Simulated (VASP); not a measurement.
Level of theory: revPBE GGA, VASP's PBE PAW potentials (set 64) (plane waves; VASP).

VASP ran on this input.

**KPOINTS**
```
K-points
0
Gamma
8 8 5
```

File POSCAR:
```
SiC
1.0
  1.5507128833  -2.6859132530   0.0000000000
  1.5507128833   2.6859132530   0.0000000000
  0.0000000000   0.0000000000   5.0920365769
Si C
2 2
Direct
  0.6666670000   0.3333330000   0.4995668419
  0.3333330000   0.6666670000   0.9995668419
  0.6666670000   0.3333330000   0.8754331581
  0.3333330000   0.6666670000   0.3754331581
```

**INCAR**
```
SYSTEM = SiC
PREC = Accurate
ENCUT = 520
EDIFF = 1E-7
NELM = 100
ALGO = Normal
LREAL = .FALSE.
LASPH = .TRUE.
ISMEAR = 0
SIGMA = 0.05
GGA = RE
LWAVE = .FALSE.
LCHARG = .FALSE.
ISIF = 4
IBRION = 2
NSW = 30
EDIFFG = -0.01
```

POTCAR, in this order: Si C (PBE.64 set). Program: vasp_std.

The run wrote:

**OSZICAR**
```
       N       E                     dE             d eps       ncg     rms          rms(c)
DAV:   1     0.338802307319E+02    0.33880E+02   -0.73439E+03   720   0.119E+03
DAV:   2    -0.295419046175E+02   -0.63422E+02   -0.57769E+02  1060   0.183E+02
DAV:   3    -0.323284853569E+02   -0.27866E+01   -0.27747E+01   948   0.387E+01
DAV:   4    -0.323593233581E+02   -0.30838E-01   -0.30814E-01   908   0.483E+00
DAV:   5    -0.323598647255E+02   -0.54137E-03   -0.54124E-03   932   0.613E-01    0.126E+01
DAV:   6    -0.289733998642E+02    0.33865E+01   -0.99901E+00   872   0.200E+01    0.587E+00
DAV:   7    -0.288967327193E+02    0.76667E-01   -0.88652E-01   920   0.623E+00    0.253E+00
DAV:   8    -0.288888113991E+02    0.79213E-02   -0.44389E-02   836   0.160E+00    0.550E-01
DAV:   9    -0.288891392177E+02   -0.32782E-03   -0.68155E-03   892   0.653E-01    0.148E-01
DAV:  10    -0.288895724919E+02   -0.43327E-03   -0.82847E-04   848   0.216E-01    0.519E-02
DAV:  11    -0.288895978701E+02   -0.25378E-04   -0.15478E-04   864   0.955E-02    0.895E-03
DAV:  12    -0.288896002337E+02   -0.23636E-05   -0.54360E-06   896   0.193E-02    0.314E-03
DAV:  13    -0.288896008100E+02   -0.57635E-06   -0.61156E-07   868   0.659E-03    0.265E-03
DAV:  14    -0.288896008422E+02   -0.32194E-07   -0.83447E-08   624   0.227E-03
   1 F= -.28889601E+02 E0= -.28889601E+02  d E =-.288896E+02
       N       E                     dE             d eps       ncg     rms          rms(c)
DAV:   1    -0.288896379992E+02   -0.37189E-04   -0.21589E-03   904   0.389E-01    0.334E-02
DAV:   2    -0.288896159451E+02    0.22054E-04   -0.80769E-05   916   0.801E-02    0.172E-02
DAV:   3    -0.288896028696E+02    0.13075E-04   -0.25263E-05   920   0.424E-02    0.290E-03
DAV:   4    -0.288896030518E+02   -0.18224E-06   -0.33755E-06   872   0.132E-02    0.174E-03
DAV:   5    -0.288896030144E+02    0.37460E-07   -0.61643E-08   524   0.241E-03
   2 F= -.28889603E+02 E0= -.28889603E+02  d E =-.217218E-05
       N       E                     dE             d eps       ncg     rms          rms(c)
DAV:   1    -0.288896219338E+02   -0.18882E-04   -0.48976E-04   904   0.186E-01    0.159E-02
DAV:   2    -0.288896169510E+02    0.49828E-05   -0.18185E-05   916   0.380E-02    0.820E-03
DAV:   3    -0.288896140388E+02    0.29122E-05   -0.57481E-06   920   0.202E-02    0.138E-03
DAV:   4    -0.288896140866E+02   -0.47839E-07   -0.76314E-07   824   0.629E-03
   3 F= -.28889614E+02 E0= -.28889614E+02  d E =-.132444E-04
```

### OUTCAR
```
------------------------ aborting loop because EDIFF is reached ----------------------------------------
  FORCE on cell =-STRESS in cart. coord.  units (eV):
  Direction    XX          YY          ZZ          XY          YZ          ZX
  --------------------------------------------------------------------------------------
  Total       -0.0066472     -0.0066472     -0.0113726      0.0000000      0.0000000      0.0000000
  in kB       -0.2510759     -0.2510758     -0.4295629      0.0000000      0.0000000      0.0000000
  external PRESSURE =      -0.3105715 kB  Pullay stress =       0.0000000 kB
  volume of cell :       42.42
      direct lattice vectors                 reciprocal lattice vectors
     1.550966235 -2.686352072  0.000000000     0.322379681 -0.186126013  0.000000000
     1.550966235  2.686352072  0.000000000     0.322379681  0.186126013  0.000000000
     0.000000000  0.000000000  5.090373133     0.000000000  0.000000000  0.196449253
  FREE ENERGIE OF THE ION-ELECTRON SYSTEM (eV)
  ---------------------------------------------------
  free  energy   TOTEN  =       -28.8896140866 eV

  energy  without entropy=      -28.8896140866  energy(sigma->0) =      -28.88961409

 reached required accuracy - stopping structural energy minimisation
```
(Selected blocks of OUTCAR.)

### CONTCAR
```
SiC
   1.00000000000000
     1.5509662354380676   -2.6863520716774327    0.0000000000000000
     1.5509662354380676    2.6863520716774327    0.0000000000000000
     0.0000000000000000    0.0000000000000000    5.0903731326903587
  Si              C
     2     2
Direct
     0.6666669999999968    0.3333330000000032    0.4995843158447698
     0.3333330000000032    0.6666669999999968    0.9995843158447697
     0.6666669999999968    0.3333330000000032    0.8754156841552303
     0.3333330000000032    0.6666669999999968    0.3754156841552302
```

OUTCAR:
```
 val. band max:        8.0448704712   @ k =   0.0000   0.0000   0.0000

 cond. band min:      10.6362215566   @ k =   0.3750   0.2500   0.0000


 Fermi energy:         8.3187339100

 k-point     1 :       0.0000    0.0000    0.0000
  band No.  band energies     occupation
      1      -7.3402      2.00000
      2      -3.8800      2.00000
      3      -0.4976      2.00000
      4       6.7429      2.00000
      5       6.7430      2.00000
      6       7.9364      2.00000
      7       8.0448      2.00000
      8       8.0449      2.00000
      9      12.6647      0.00000
     10      14.0055      0.00000
     11      14.5936      0.00000
     12      14.5936      0.00000

 k-point     2 :       0.1250    0.0000    0.0000
  band No.  band energies     occupation
      1      -7.0755      2.00000
      2      -3.6559      2.00000
      3      -0.2571      2.00000
      4       5.3802      2.00000
      5       6.3212      2.00000
      6       7.0751      2.00000
      7       7.7468      2.00000
      8       7.8862      2.00000
      9      13.1282      0.00000
     10      14.2753      0.00000
     11      14.7312      0.00000
     12      15.0964      0.00000

 k-point     3 :       0.2500    0.0000    0.0000
  band No.  band energies     occupation
      1      -6.2996      2.00000
      2      -3.0403      2.00000
      3       0.3929      2.00000
      4       3.0175      2.00000
      5       5.0891      2.00000
      6       5.5642      2.00000
      7       7.0438      2.00000
      8       7.4441      2.00000
      9      12.0427      0.00000
     10      13.8464      0.00000
     11      15.0580      0.00000
     12      15.5733      0.00000

 k-point     4 :       0.3750    0.0000    0.0000
  band No.  band energies     occupation
      1      -5.1019      2.00000
      2      -2.4117      2.00000
      3       0.5059      2.00000
      4       2.0056      2.00000
      5       3.0597      2.00000
      6       4.9883      2.00000
...
```

The compound is SiC in the wurtzite structure, the rare 2H polytype. This run relaxes its atoms and cell shape at fixed volume. The conduction band minimum of 2H-SiC lies at K, which the 8 × 8 × 5 mesh misses, so the printed minimum is only the lowest on the mesh and a gap read from it is too large. Symmetry was kept, so distortions that lower it aren't found.
